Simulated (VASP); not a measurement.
Wanted: the native input for a VASP 6.6.1 run.

```yaml
Task: single point
Functional: PBE
Potentials_or_basis: VASP PAW PBE potentials, release 64 (Hg, In_d, P)
Cutoff: 520 eV
k_mesh: 4 × 4 × 1
Occupations: fermi-dirac, width 0.1 eV
Spin: no spin polarisation
Dipole_correction: no
Further_INCAR_settings: ALGO = Normal; EDIFF = 1e-06; NBANDS = 50
```

The structure of In4HgP3 (an interface model) lies in POSCAR:

```
In4HgP3
1.0
    3.8678500000     -0.1132560000     -0.0090360000
    1.8358390000      3.2207350000      0.0562230000
   -0.0373060000      0.2895690000     15.7796500000
Hg In P
1 4 3
Direct
    0.5862791386      0.1379918567      0.1749476891
    0.1935763321      0.8639909427      0.0431427816
    0.4832286131      0.8440207074      0.3136472024
    0.8453899747      0.2000125786      0.5498446820
    0.2323498629      0.4482696979      0.7785989199
    0.2207633992      0.4037565725      0.4158520254
    0.4773520296      0.8072020255      0.6533267236
    0.8048871924      0.1634124093      0.9067657030
```

The cell was built by a generator and needn't be a form met in nature.

The input as run:

INCAR

```
SYSTEM = In4HgP3
PREC     = Accurate       ! precision mode
ENCUT    = 520            ! plane-wave cutoff, eV
EDIFF    = 1E-6           ! SCF threshold, eV
ISMEAR   = -1             ! smearing method
SIGMA    = 0.1            ! smearing width, eV
LREAL    = .False.        ! projectors in reciprocal space
LASPH    = .True.         ! aspherical terms in the spheres
NELM     = 100            ! most SCF steps
ALGO     = Normal         ! electronic algorithm
ISIF     = 2              ! what is computed and relaxed
LWAVE    = .False.        ! write WAVECAR
LCHARG   = .False.        ! write CHGCAR
GGA      = PE             ! functional
NBANDS   = 50             ! bands
```

KPOINTS

```
Automatic mesh
0
Gamma
  4 4 1
  0 0 0
```

Potentials or basis: VASP PAW PBE potentials, release 64 (Hg, In_d, P).

Run with:

```console
$ cat potpaw_PBE.64/Hg/POTCAR potpaw_PBE.64/In_d/POTCAR potpaw_PBE.64/P/POTCAR > POTCAR
$ mpirun -np 1 vasp_std > vasp.out
```

Results of the run:

| Quantity | Value |
| --- | --- |
| Pressure | -0.1 GPa |
| Largest force | 2.667 eV/Å |
| Band gap on the k mesh | none (metal or under the smearing width) |

Caveat: the k mesh is coarse (spacing up to 0.48 Å⁻¹), so the values aren't converged.

It took 78 s on 1 thread of Intel(R) Xeon(R) 6975P-C (Granite Rapids), with other jobs on the host, peak memory 0.35 GiB.
